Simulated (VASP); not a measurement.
Calculation: PBE GGA, VASP's PBE PAW potentials (set 64) (plane waves; VASP 6.6.1).

Gaps are without spin-orbit coupling.

| Item | Value |
|---|---|
| volume per atom | 23.57 Å³/atom |
| band gap (over mesh and band path) | 1.15 eV |
| smallest direct gap (over mesh and band path) | 1.15 eV |
| Hill bulk modulus | 57.2 GPa |
| Hill shear modulus | 27.2 GPa |

Task: Which relaxed crystal gives these values?
A) ZnSe, F-43m (216)
B) ZnS, P6_3mc (186)
C) BN, P6_3mc (186)
D) Mg3Sb2, P-3m1 (164)

Result: A, ZnSe, F-43m (216)
